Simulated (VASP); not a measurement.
Given:

```
CELL_PARAMETERS angstrom
      4.29363     2.14681     2.14681
      2.14681     4.29363     2.14681
      2.14681     2.14681     4.29363
ATOMIC_POSITIONS crystal
  Fe 0.00000 0.00000 0.00000
  Fe 0.50000 0.50000 0.50000
  O  0.25000 0.25000 0.25000
  O  0.75000 0.75000 0.75000
```

All values below come from LDA (Ceperley-Alder, Perdew-Zunger), VASP's LDA PAW potentials (set 64) (plane waves; VASP). Settings: 280 eV cut-off, 4×4×4 Γ-centred mesh, Gaussian smearing of 0.14 eV, potentials Fe O.

At this cut-off the stress carries a Pulay error, which pulls relaxed volumes low.  Energy and stress use the plane-wave basis of the starting cell.

The ions, cell shape and volume are relaxed. Predict the relaxed structure.

```
CELL_PARAMETERS angstrom
      4.12754     2.30096     2.30096
      2.30096     4.12754     2.30096
      2.30096     2.30096     4.12754
ATOMIC_POSITIONS crystal
  Fe 0.00000 0.00000 0.00000
  Fe 0.50000 0.50000 0.50000
  O  0.25000 0.25000 0.25000
  O  0.75000 0.75000 0.75000
```
Space group R-3m (166), at a tolerance of 0.03 Å.

How do energy and volume change from the first to the last step?

The energy (σ→0) changes by -896.6 meV/atom and the volume by -26.4 %, in 17 ionic steps.

```tsv
step	E(σ→0) (eV)	max force (eV/Å)	pressure (GPa)	volume (Å³)
1	-30.8560	0.000	-91.75	39.58
2	-2.5737	0.000	1236.62	15.19
3	-34.1325	0.000	-26.02	31.46
4	-34.2415	0.000	-14.41	30.62
5	-34.2867	0.000	0.35	29.67
6	-34.2849	0.000	-2.70	29.85
7	-34.2872	0.000	-2.48	29.84
8	-34.2951	0.000	-1.93	29.80
9	-34.3159	0.000	-1.02	29.70
10	-34.3939	0.000	0.03	29.45
11	-34.3626	0.000	-0.12	28.72
12	-34.4342	0.000	-0.13	29.26
13	-34.4416	0.000	-0.39	29.11
14	-34.4419	0.000	-0.30	29.17
15	-34.4422	0.000	-0.29	29.15
16	-34.4316	0.000	7.35	28.79
17	-34.4423	0.000	0.16	29.12
```

The structure is a typed FeO crystal. This run relaxes it. Symmetry was kept, so distortions that lower it aren't found. The k-mesh is coarse (spacing up to 0.71 per Å, 2π included), so the numbers may not be converged in it. The run is one of a series of settings (EDIFFG = -0.01, ENCUT = 280, GGA removed, IBRION = 2, ISIF = 3, ISPIN removed, LDAU removed, LDAUJ removed, LDAUL removed, LDAUTYPE removed, LDAUU removed, the spin start removed, NSW = 50, SIGMA = 0.136, KPOINTS 4×4×4 Γ-centred mesh, POTCAR Fe O (LDA.64 set) against the base run), some of them coarse on purpose. The run is not spin-polarised, so no magnetic state was tried. VASP warned that the highest band is occupied, so more bands are needed.
